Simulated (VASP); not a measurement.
# A VASP study of CrPbO3 (PBEsol + U): structure first, properties next, part 4 of 9

What structure and properties does PBEsol + U give CrPbO3, and how near are they to the measured ones? The start is a computed cell from the Materials Project.

VASP 6.6.1, plane waves and PAW; the level of theory is named at each step.

So far, largest spin moment in the PAW sphere (μB): step 2 (magnetic order: ferromagnetic) 2.52; step 3 (magnetic order: antiferromagnetic, q = (0, 0, 1/2)) 2.48; step 4 (magnetic order: antiferromagnetic, q = (1/2, 1/2, 1/2)) 2.56.

### Step 5. Magnetic order: antiferromagnetic, q = (1/2, 1/2, 0)

Level of this step: PBEsol, DFT+U (Cr d 4 eV), spin-polarised from an antiferromagnetic start; plane waves and PAW (Cr_pv, Pb_d, O) (VASP).

Next, a pattern with opposite moments, which needs a doubled cell; q is given in the reciprocal vectors of the primitive cell.

INCAR reads:

```
SYSTEM = CrPbO3
PREC = Accurate
ENCUT = 520
EDIFF = 1E-06
NELM = 100
ISMEAR = 0
SIGMA = 0.05
LREAL = .FALSE.
ALGO = Normal
GGA = PS
NBANDS = 59
ISPIN = 2
MAGMOM = 3 -3 0 0 0 0 0 0 0 0
LDAU = .TRUE.
LDAUTYPE = 2
LDAUL = 2 -1 -1
LDAUU = 4 0 0
LDAUJ = 0 0 0
LDAUPRINT = 1
LASPH = .TRUE.
LMAXMIX = 4
LORBIT = 11
LWAVE = .FALSE.
LCHARG = .FALSE.
KPAR = 8
ISIF = 2
```

POSCAR reads:

```
CrPbO3
1.0
    7.8341140000      0.0000000000      0.0000000000
    3.9170570000      3.9170570000      0.0000000000
    0.0000000000      0.0000000000      3.9170570000
Cr Pb O
2 2 6
Direct
    0.0000000000      0.0000000000      0.0000000000
    0.5000000000      0.0000000000      0.0000000000
    0.0000000000      0.5000000000      0.5000000000
    0.5000000000      0.5000000000      0.5000000000
    0.0000000000      0.0000000000      0.5000000000
    0.5000000000      0.0000000000      0.5000000000
    0.7500000000      0.5000000000      0.0000000000
    0.2500000000      0.5000000000      0.0000000000
    0.2500000000      0.0000000000      0.0000000000
    0.7500000000      0.0000000000      0.0000000000
```

KPOINTS reads:

```
Automatic mesh
0
Gamma
6 6 6
0 0 0
```

Potentials, in the order of the species: Cr_pv, Pb_d and O (PBE family, release 64).

Run with:

```sh
mpirun -np 8 vasp_std
```

Log:

```text
[... set-up lines as in an earlier step ...]
 entering main loop
       N       E                     dE             d eps       ncg     rms          rms(c)
DAV:   1     0.126616011450E+04    0.12662E+04   -0.43892E+04  9440   0.182E+03
DAV:   2     0.123754937230E+03   -0.11424E+04   -0.10635E+04 10065   0.537E+02
DAV:   3    -0.724139769247E+02   -0.19617E+03   -0.18446E+03 11198   0.228E+02
DAV:   4    -0.862766481084E+02   -0.13863E+02   -0.13649E+02 11457   0.621E+01
DAV:   5    -0.868198974419E+02   -0.54325E+00   -0.54220E+00 12102   0.129E+01    0.401E+01
DAV:   6    -0.783385812430E+02    0.84813E+01   -0.16331E+02 12082   0.689E+01    0.476E+01
DAV:   7    -0.705494972519E+02    0.77891E+01   -0.82931E+01  9871   0.765E+01    0.177E+01
DAV:   8    -0.687577144086E+02    0.17918E+01   -0.74839E+00 10358   0.164E+01    0.733E+00
DAV:   9    -0.683595412825E+02    0.39817E+00   -0.22945E+00 12459   0.972E+00    0.530E+00
DAV:  10    -0.685520999422E+02   -0.19256E+00   -0.54880E-01 11643   0.435E+00    0.452E+00
DAV:  11    -0.685848373400E+02   -0.32737E-01   -0.11703E-01 11474   0.193E+00    0.292E+00
DAV:  12    -0.685591990179E+02    0.25638E-01   -0.67754E-02 11423   0.186E+00    0.139E+00
DAV:  13    -0.685604355474E+02   -0.12365E-02   -0.38196E-02 11504   0.140E+00    0.679E-01
DAV:  14    -0.685638985578E+02   -0.34630E-02   -0.87560E-03 12390   0.483E-01    0.578E-01
DAV:  15    -0.685680502744E+02   -0.41517E-02   -0.60583E-03 14483   0.429E-01    0.444E-01
DAV:  16    -0.685700412350E+02   -0.19910E-02   -0.74426E-03 12467   0.536E-01    0.240E-01
DAV:  17    -0.685702715802E+02   -0.23035E-03   -0.19559E-03 12751   0.272E-01    0.119E-01
DAV:  18    -0.685702727898E+02   -0.12096E-05   -0.49938E-04 11674   0.156E-01    0.101E-01
DAV:  19    -0.685702845947E+02   -0.11805E-04   -0.11153E-04 11871   0.859E-02    0.587E-02
DAV:  20    -0.685703087376E+02   -0.24143E-04   -0.92144E-05 13979   0.545E-02    0.207E-02
DAV:  21    -0.685703087432E+02   -0.55170E-08   -0.11677E-05 10253   0.267E-02    0.892E-03
DAV:  22    -0.685703091843E+02   -0.44118E-06   -0.17214E-06  6694   0.923E-03
   1 F= -.68570309E+02 E0= -.68567234E+02  d E =-.614988E-02  mag=     0.0000
```

It took 2.4 min on 8 MPI ranks of AMD EPYC 7R43, shared host; peak memory 4.7 GiB; 19 min of CPU time.

From OUTCAR (step 5):

```text
   k-points           NKPTS =     40   k-points in BZ     NKDIM =     40   number of bands    NBANDS=     59

   ENCUT  =  520.0 eV  38.22 Ry    6.18 a.u.  14.57 10.30  7.28*2*pi/ulx,y,z

   NELECT =      88.0000    total number of electrons

atom =   1  type =  1  l = 2

 onsite density matrix

spin component  1

  0.8209 -0.0000  0.0000  0.0000  0.0000
 -0.0000  0.8697 -0.0000  0.0000 -0.0000
  0.0000 -0.0000  0.3347  0.0000  0.0000
  0.0000  0.0000  0.0000  0.8697 -0.0000
  0.0000 -0.0000  0.0000 -0.0000  0.3465

spin component  2

  0.0843  0.0000 -0.0000 -0.0000  0.0000
  0.0000  0.0790  0.0000 -0.0000  0.0000
 -0.0000  0.0000  0.2477 -0.0000  0.0000
 -0.0000 -0.0000 -0.0000  0.0790  0.0000
  0.0000  0.0000  0.0000  0.0000  0.2462

 occupancies and eigenvectors

  o =  0.0790  v =  0.0000  0.0000  0.0000  0.0000  0.0000 -0.0000  0.9999 -0.0000 -0.0134  0.0000      0.0000  0.0000  0.0000  0.0000  0.0000  0.0000  0.0000  0.0000  0.0000  0.0000
  o =  0.0790  v =  0.0000  0.0000  0.0000  0.0000  0.0000 -0.0000 -0.0134  0.0000 -0.9999 -0.0000      0.0000  0.0000  0.0000  0.0000  0.0000  0.0000  0.0000  0.0000  0.0000  0.0000
  o =  0.0843  v =  0.0000  0.0000  0.0000  0.0000  0.0000  1.0000  0.0000  0.0000 -0.0000 -0.0000      0.0000  0.0000  0.0000  0.0000  0.0000  0.0000  0.0000  0.0000  0.0000  0.0000
  o =  0.2462  v =  0.0000  0.0000  0.0000  0.0000  0.0000 -0.0000  0.0000  0.0000  0.0000 -1.0000      0.0000  0.0000  0.0000  0.0000  0.0000  0.0000  0.0000  0.0000  0.0000  0.0000
  o =  0.2477  v =  0.0000  0.0000  0.0000  0.0000  0.0000  0.0000 -0.0000 -1.0000  0.0000 -0.0000      0.0000  0.0000  0.0000  0.0000  0.0000  0.0000  0.0000  0.0000  0.0000  0.0000
  o =  0.3347  v =  0.0000 -0.0000  1.0000  0.0000 -0.0000  0.0000  0.0000  0.0000  0.0000  0.0000      0.0000  0.0000  0.0000  0.0000  0.0000  0.0000  0.0000  0.0000  0.0000  0.0000
  o =  0.3465  v =  0.0000 -0.0000 -0.0000 -0.0000 -1.0000  0.0000  0.0000  0.0000  0.0000  0.0000      0.0000  0.0000  0.0000  0.0000  0.0000  0.0000  0.0000  0.0000  0.0000  0.0000
  o =  0.8209  v =  1.0000  0.0000  0.0000  0.0000  0.0000  0.0000  0.0000  0.0000  0.0000  0.0000      0.0000  0.0000  0.0000  0.0000  0.0000  0.0000  0.0000  0.0000  0.0000  0.0000
  o =  0.8697  v =  0.0000 -0.0292  0.0000  0.9996 -0.0000  0.0000  0.0000  0.0000  0.0000  0.0000      0.0000  0.0000  0.0000  0.0000  0.0000  0.0000  0.0000  0.0000  0.0000  0.0000
  o =  0.8697  v =  0.0000  0.9996  0.0000  0.0292 -0.0000  0.0000  0.0000  0.0000  0.0000  0.0000      0.0000  0.0000  0.0000  0.0000  0.0000  0.0000  0.0000  0.0000  0.0000  0.0000

atom =   2  type =  1  l = 2

 onsite density matrix

spin component  1

  0.0843  0.0000 -0.0000 -0.0000  0.0000
  0.0000  0.0790  0.0000 -0.0000  0.0000
 -0.0000  0.0000  0.2477 -0.0000 -0.0000
 -0.0000 -0.0000 -0.0000  0.0790  0.0000
  0.0000  0.0000 -0.0000  0.0000  0.2462

spin component  2

  0.8209 -0.0000  0.0000  0.0000 -0.0000
 -0.0000  0.8697 -0.0000 -0.0000 -0.0000
  0.0000 -0.0000  0.3347  0.0000  0.0000
  0.0000 -0.0000  0.0000  0.8697 -0.0000
 -0.0000 -0.0000  0.0000 -0.0000  0.3465

 occupancies and eigenvectors

  o =  0.0790  v =  0.0000 -0.8040  0.0000 -0.5946  0.0000  0.0000  0.0000  0.0000  0.0000  0.0000      0.0000  0.0000  0.0000  0.0000  0.0000  0.0000  0.0000  0.0000  0.0000  0.0000
  o =  0.0790  v =  0.0000 -0.5946 -0.0000  0.8040  0.0000  0.0000  0.0000  0.0000  0.0000  0.0000      0.0000  0.0000  0.0000  0.0000  0.0000  0.0000  0.0000  0.0000  0.0000  0.0000
  o =  0.0843  v =  1.0000  0.0000  0.0000 -0.0000  0.0000  0.0000  0.0000  0.0000  0.0000  0.0000      0.0000  0.0000  0.0000  0.0000  0.0000  0.0000  0.0000  0.0000  0.0000  0.0000
  o =  0.2462  v = -0.0000  0.0000 -0.0000  0.0000  1.0000  0.0000  0.0000  0.0000  0.0000  0.0000      0.0000  0.0000  0.0000  0.0000  0.0000  0.0000  0.0000  0.0000  0.0000  0.0000
  o =  0.2477  v =  0.0000 -0.0000 -1.0000 -0.0000 -0.0000  0.0000  0.0000  0.0000  0.0000  0.0000      0.0000  0.0000  0.0000  0.0000  0.0000  0.0000  0.0000  0.0000  0.0000  0.0000
  o =  0.3347  v =  0.0000  0.0000  0.0000  0.0000  0.0000  0.0000  0.0000 -1.0000 -0.0000  0.0000      0.0000  0.0000  0.0000  0.0000  0.0000  0.0000  0.0000  0.0000  0.0000  0.0000
  o =  0.3465  v =  0.0000  0.0000  0.0000  0.0000  0.0000  0.0000 -0.0000 -0.0000  0.0000 -1.0000      0.0000  0.0000  0.0000  0.0000  0.0000  0.0000  0.0000  0.0000  0.0000  0.0000
  o =  0.8209  v =  0.0000  0.0000  0.0000  0.0000  0.0000  1.0000  0.0000  0.0000  0.0000  0.0000      0.0000  0.0000  0.0000  0.0000  0.0000  0.0000  0.0000  0.0000  0.0000  0.0000
  o =  0.8697  v =  0.0000  0.0000  0.0000  0.0000  0.0000  0.0000 -0.3909 -0.0000  0.9204  0.0000      0.0000  0.0000  0.0000  0.0000  0.0000  0.0000  0.0000  0.0000  0.0000  0.0000
  o =  0.8697  v =  0.0000  0.0000  0.0000  0.0000  0.0000  0.0000  0.9204  0.0000  0.3909  0.0000      0.0000  0.0000  0.0000  0.0000  0.0000  0.0000  0.0000  0.0000  0.0000  0.0000

 E-fermi :   5.9610

 spin component 1
 k-point     1 :       0.0000    0.0000    0.0000
  band No.  band energies     occupation
    ...
     41       4.8909      1.00000
     42       5.1019      1.00000
     43       5.1019      1.00000
     44       5.7271      1.00000
     45       5.7392      1.00000
     46       7.9117      0.00000
     47       8.3324      0.00000
     48       9.8371      0.00000
     49       9.8371      0.00000
     50       9.9096      0.00000
    ...

 k-point     2 :       0.1667    0.0000    0.0000
  band No.  band energies     occupation
    ...
     41       4.8381      1.00000
     42       5.2326      1.00000
     43       5.2544      1.00000
     44       5.6108      1.00000
     45       5.8840      0.98525
     46       7.9747      0.00000
     47       8.6176      0.00000
     48       9.8121      0.00000
     49       9.8312      0.00000
     50       9.9087      0.00000
    ...

  Total       -5.4982280     -5.4982280     -5.6664199      0.0000000     -0.0000000     -0.0000000
  in kB      -73.2864451    -73.2864451    -75.5282922      0.0000000     -0.0000000     -0.0000000
  external PRESSURE =     -74.0337275 kB  Pullay stress =       0.0000000 kB

 POSITION                                       TOTAL-FORCE (eV/Angst)
 -----------------------------------------------------------------------------------
      0.00000      0.00000      0.00000        -0.000000     -0.000000     -0.000000
      3.91706      0.00000      0.00000        -0.000000     -0.000000     -0.000000
      1.95853      1.95853      1.95853        -0.000000     -0.000000      0.000000
      5.87559      1.95853      1.95853        -0.000000     -0.000000     -0.000000
      0.00000      0.00000      1.95853        -0.000000     -0.000000     -0.000000
      3.91706      0.00000      1.95853        -0.000000     -0.000000     -0.000000
      7.83411      1.95853      0.00000         0.000000      0.000000      0.000000
      3.91706      1.95853      0.00000        -0.000000      0.000000      0.000000
      1.95853      0.00000      0.00000         0.000000      0.000000     -0.000000
      5.87559      0.00000      0.00000        -0.000000     -0.000000      0.000000
 -----------------------------------------------------------------------------------
    total drift:                               -0.000000     -0.000000     -0.000000

  FREE ENERGIE OF THE ION-ELECTRON SYSTEM (eV)
  ---------------------------------------------------
  free  energy   TOTEN  =       -68.5703091843 eV

  energy  without entropy=      -68.5641593049  energy(sigma->0) =      -68.56723424

 magnetization (x)
# of ion       s       p       d       tot
------------------------------------------
    1        0.016   0.029   2.501   2.546
    2       -0.016  -0.029  -2.501  -2.546
    3        0.000   0.000   0.000   0.000
    4        0.000   0.000   0.000   0.000
    5       -0.006  -0.187   0.000  -0.193
    6        0.006   0.187   0.000   0.193
    7        0.000   0.000   0.000   0.000
    8        0.000   0.000   0.000   0.000
    9        0.000   0.000   0.000   0.000
   10        0.000   0.000   0.000   0.000
--------------------------------------------------
tot          0.000   0.000   0.000   0.000

[... 1 part as in an earlier step ...]

[... 14 further parts left out ...]
```

At this level the cell is under a tension of 7.4 GPa, so at these settings it is away from equilibrium.

This step gave:

```yaml
electronic_steps: 22
irreducible_k_points: 40
symmetry_operations: 16
free_energy_toten: -68.5703 eV
energy_at_zero_smearing: -68.5672 eV
fermi_energy: 5.961 eV
pressure: -7.403 GPa
```

Spin moment in the PAW sphere by atom:

| atom | spin moment in the PAW sphere (μB) |
| --- | --- |
| Cr1 | 2.55 |
| Cr2 | -2.55 |
| Pb3 | 0.00 |
| Pb4 | 0.00 |
| O5 | -0.19 |
| O6 | 0.19 |
| O7 | 0.00 |
| O8 | 0.00 |
| O9 | 0.00 |
| O10 | 0.00 |

The energy lies +11.2 meV an atom from the first pattern. The run ends antiferromagnetic with a largest moment of 2.55 μB, and the mesh shows no gap.

### Step 6. The orders side by side

This step: collinear orders at PBEsol, DFT+U (Cr d 4 eV); plane waves and PAW (VASP 6.6.1).

No new run; the numbers come from the runs before.

Patterns, by row:

| start | atoms | energy less that of the first (meV/atom) | largest site moment (μB) | end state |
| --- | --- | --- | --- | --- |
| ferromagnetic | 5 | 0 | 2.52 | ferromagnetic |
| antiferromagnetic, q = (0, 0, 1/2) | 10 | 12.4 | 2.48 | antiferromagnetic |
| antiferromagnetic, q = (1/2, 1/2, 1/2) | 10 | 18 | 2.56 | antiferromagnetic |
| antiferromagnetic, q = (1/2, 1/2, 0) | 10 | 11.2 | 2.55 | antiferromagnetic |

The session goes on in the lowest magnetic state found: ferromagnetic. The next one lies 11.2 meV an atom higher.

[end of part 4 of 9]

[Lines on the potential files, build, host, timing and source positions are cut from VASP's logs without a mark.]

[Logs are printed without paths, hosts, clocks, repeated set-up lines and the standing remarks that a program may print on its own settings, such as how far it seeks lower states.]

[Hosts, paths, dates, database ids (printed as entryN), source tags and the programs' standing remarks are cut or masked in the printed files.]

[A measured line is paired with the nearest computed mode of its activity, which favours agreement.]

[In band tables of VASP the shares of atoms and orbitals are scaled to a sum of 1 inside the atoms' spheres.]
